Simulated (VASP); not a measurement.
## VASP 6.6.1 run: SiC

INCAR

```
SIGMA = 0.02
ENCUT = 35
GGA = PE
NELM = 53
ISIF = 2
EDIFF = 1E-7
NBANDS = 11
IBRION = -1
NSW = 0
PREC = Accurate
ISMEAR = -1
LREAL = .FALSE.
LWAVE = .FALSE.
LCHARG = .FALSE.
LASPH = .TRUE.
```

KPOINTS

```
KPOINTS created by Atomic Simulation Environment
0
Gamma
10 10 10
0 0 0
```

POSCAR

```
Si C
 1.0000000000000000
    -0.0530355746750000    2.1780523476250000    2.1780523476243911
     2.1780523476250000   -0.0530355746750000    2.1780523476243911
     2.1250167730000000    2.1250167730000000    0.0000000000487826
 Si  C
   1   1
Cartesian
  0.0000000000001084  0.0000000000001084 -0.0094422626392608
  1.0625083864873919  1.0625083864873919  1.0984684364636526
```

The recommended PBE PAW datasets give the neutral cell 8 valence electrons.

Command

```
mpirun -np 1 vasp_std
```

OSZICAR

```
N       E                     dE             d eps       ncg     rms          rms(c)
```

Standard output (part)

```
POSCAR found type information on POSCAR SiC
 POSCAR found :  2 types and       2 ions
 LDA part: xc-table for (Slater+PW92), standard interpolation
 POSCAR, INCAR and KPOINTS ok, starting setup
 WAVECAR not read
 entering main loop
|     EEEEEEE  RRRRRR   RRRRRR   OOOOOOO  RRRRRR      ###     ###     ###     |
|     E        R     R  R     R  O     O  R     R     ###     ###     ###     |
|     E        R     R  R     R  O     O  R     R     ###     ###     ###     |
|     EEEEE    RRRRRR   RRRRRR   O     O  RRRRRR       #       #       #      |
|     E        R    R   R    R   O     O  R    R      ###     ###     ###     |
|     EEEEEEE  R     R  R     R  OOOOOOO  R     R     ###     ###     ###     |
|     EDDAV: Call to ZHEGV failed. Returncode = 13 2 16                       |
|       ---->  I REFUSE TO CONTINUE WITH THIS SICK JOB ... BYE!!! <----       |
```

VASP stopped with an error.

**Question.** What is wrong with this input?

**Answer.** Cutoff far too low. VASP stopped with an error.

The VASP run behind this (2 atoms in its input) lasted 1.2 s of wall time on one MPI rank of Intel Xeon Platinum 8488C. The host was shared with other jobs, which can slow a run.
